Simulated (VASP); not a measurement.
Method: PBE GGA, VASP's PBE PAW potentials (set 64) (plane waves; VASP 6.6.1).

The input files of a VASP run:

**INCAR**
```
SYSTEM = ZrO2
PREC = Accurate; ENCUT = 400; LREAL = .False.
LASPH = .True.
EDIFF = 1E-6; NELM = 100; ALGO = Normal
LMAXMIX = 4
ISMEAR = 0; SIGMA = 0.02
GGA = PE
ISIF = 2
LWAVE = .False.; LCHARG = .False.
```

**KPOINTS**
```
Regular mesh
0
gamma
  9 9 9
```

POSCAR:
```
ZrO2
3.6705450
  0.0000000000   0.7071067103   0.7071067103
  0.7071067103   0.0000000000   0.7071067103
  0.7071067103   0.7071067103   0.0000000000
Zr O
1 2
Cart
  0.0000000000   0.0000000000   0.0000000000
  0.3535533552   0.3535533552   0.3535533552
  1.0606600655   1.0606600655   1.0606600655
```

KPOINTS_OPT:
```
k-points along high-symmetry lines
10
Line-mode
Reciprocal
  0.000000   0.000000   0.000000 ! GAMMA
  0.500000   0.000000   0.500000 ! X

  0.500000   0.000000   0.500000 ! X
  0.625000   0.250000   0.625000 ! U

  0.375000   0.375000   0.750000 ! K
  0.000000   0.000000   0.000000 ! GAMMA

  0.000000   0.000000   0.000000 ! GAMMA
  0.500000   0.500000   0.500000 ! L

  0.500000   0.500000   0.500000 ! L
  0.500000   0.250000   0.750000 ! W

  0.500000   0.250000   0.750000 ! W
  0.500000   0.000000   0.500000 ! X
```

POTCAR, in this order: Zr_sv O (PBE.64 set). Program: vasp_std.

At this cut-off the stress carries a Pulay error, which pulls relaxed volumes low. The gap is read over the mesh and the band path together, since the mesh alone misses the valence band edge at X.

Q: What does the run give for the energy per atom (σ→0), pressure, band gap (over mesh and band path)?

A: 
- energy per atom (σ→0) = -918.7 kJ/mol of atoms
- band gap (over mesh and band path) = 3.19 eV
- pressure = -14.80 GPa

### OSZICAR
```
...
DAV:  10    -0.285662153788E+02   -0.13168E-02   -0.40382E-03  1352   0.676E-01    0.123E-01
DAV:  11    -0.285662889789E+02   -0.73600E-04   -0.14987E-03  1448   0.316E-01    0.134E-01
DAV:  12    -0.285662178054E+02    0.71173E-04   -0.41268E-04  1256   0.155E-01    0.376E-03
DAV:  13    -0.285662194264E+02   -0.16210E-05   -0.89506E-06  1344   0.239E-02    0.526E-03
DAV:  14    -0.285662201436E+02   -0.71720E-06   -0.19913E-06  1144   0.111E-02
   1 F= -.28566220E+02 E0= -.28566220E+02  d E =-.117157E-21
       N       E                     dE             ncg
       N       E                     dE             ncg
```

The structure comes from a computed database's ZrO2 entry; how it stands against other phases isn't given here. It is the cubic fluorite phase (Fm-3m), with the cell scaled and not relaxed at this level. The negative pressure reflects a stretched cell, along with the Pulay error. The run is one of a series of settings (KPOINTS 9×9×9 Γ-centred mesh against the base run), some of them coarse on purpose.
